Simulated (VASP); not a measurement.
All values below come from PBE GGA, VASP's PBE PAW potentials (set 64) (plane waves; VASP).

VASP input:

POSCAR:
```
NaBi
1.0
  3.4052000000   0.0000000000   0.0000000000
  0.0000000000   3.4052000000   0.0000000000
  0.0000000000   0.0000000000   4.8671400000
Na Bi
1 1
Cartesian
  1.7026000000   1.7026000000   2.4335700000
  0.0000000000   0.0000000000   0.0000000000
```

**INCAR**
```
ISIF  =  2   ! forces and stress, cell fixed
SIGMA  =  0.02   ! width (eV)
LREAL  =  .FALSE.   ! projection in real space or not
ISMEAR  =  1   ! Methfessel-Paxton
NELM  =  100   ! most electronic steps
SYSTEM  =  NaBi
ENCUT  =  400
LMAXMIX  =  4   ! l cut-off of mixed one-centre charges
LASPH  =  .TRUE.
LWAVE  =  .FALSE.
GGA  =  PE   ! PBE
EDIFF  =  1E-6   ! SCF stop (eV)
ALGO  =  Normal   ! blocked Davidson
LCHARG  =  .FALSE.
PREC  =  Accurate
```

**KPOINTS**
```
Automatic mesh
0
Gamma
10 10 7
0 0 0
```

POTCAR, in this order: Na_pv Bi_d (PBE.64 set). Program: vasp_std.

Output

File OSZICAR:
```
       N       E                     dE             d eps       ncg     rms          rms(c)
DAV:   1     0.172562054941E+03    0.17256E+03   -0.10812E+04  2520   0.146E+03
DAV:   2     0.463214870019E+01   -0.16793E+03   -0.16653E+03  2618   0.382E+02
DAV:   3    -0.562128496405E+01   -0.10253E+02   -0.10200E+02  3213   0.115E+02
DAV:   4    -0.583444596218E+01   -0.21316E+00   -0.21315E+00  2973   0.186E+01
DAV:   5    -0.584386822072E+01   -0.94223E-02   -0.94221E-02  3733   0.314E+00    0.918E-01
DAV:   6    -0.582159433656E+01    0.22274E-01   -0.17810E-02  3256   0.180E+00    0.537E-01
DAV:   7    -0.581033823464E+01    0.11256E-01   -0.29260E-02  2968   0.199E+00    0.141E-01
DAV:   8    -0.581052387144E+01   -0.18564E-03   -0.21423E-03  2898   0.635E-01    0.248E-02
DAV:   9    -0.581050960485E+01    0.14267E-04   -0.12066E-04  3463   0.163E-01    0.701E-03
DAV:  10    -0.581051015670E+01   -0.55185E-06   -0.57065E-06  2942   0.214E-02
   1 F= -.58105102E+01 E0= -.58104704E+01  d E =-.119244E-03
```

### OUTCAR
```
------------------------ aborting loop because EDIFF is reached ----------------------------------------
  FORCE on cell =-STRESS in cart. coord.  units (eV):
  Direction    XX          YY          ZZ          XY          YZ          ZX
  --------------------------------------------------------------------------------------
  Total        0.4558411      0.4558411      0.1018389      0.0000000     -0.0000000     -0.0000000
  in kB       12.9409160     12.9409160      2.8911143      0.0000000     -0.0000000     -0.0000000
  external PRESSURE =       9.5909821 kB  Pullay stress =       0.0000000 kB
  volume of cell :       56.44
      direct lattice vectors                 reciprocal lattice vectors
     3.405200000  0.000000000  0.000000000     0.293668507  0.000000000  0.000000000
     0.000000000  3.405200000  0.000000000     0.000000000  0.293668507  0.000000000
     0.000000000  0.000000000  4.867140000     0.000000000  0.000000000  0.205459469
  FREE ENERGIE OF THE ION-ELECTRON SYSTEM (eV)
  ---------------------------------------------------
  free  energy   TOTEN  =        -5.8105101567 eV

  energy  without entropy=       -5.8103909126  energy(sigma->0) =       -5.81047041
```
(Selected blocks of OUTCAR.)

The structure comes from a computed database's NaBi entry (P4/mmm); how it stands against other phases isn't given here. The cell was not relaxed at this level. The run is one of a series of settings (SIGMA = 0.02 against the base run), some of them coarse on purpose.
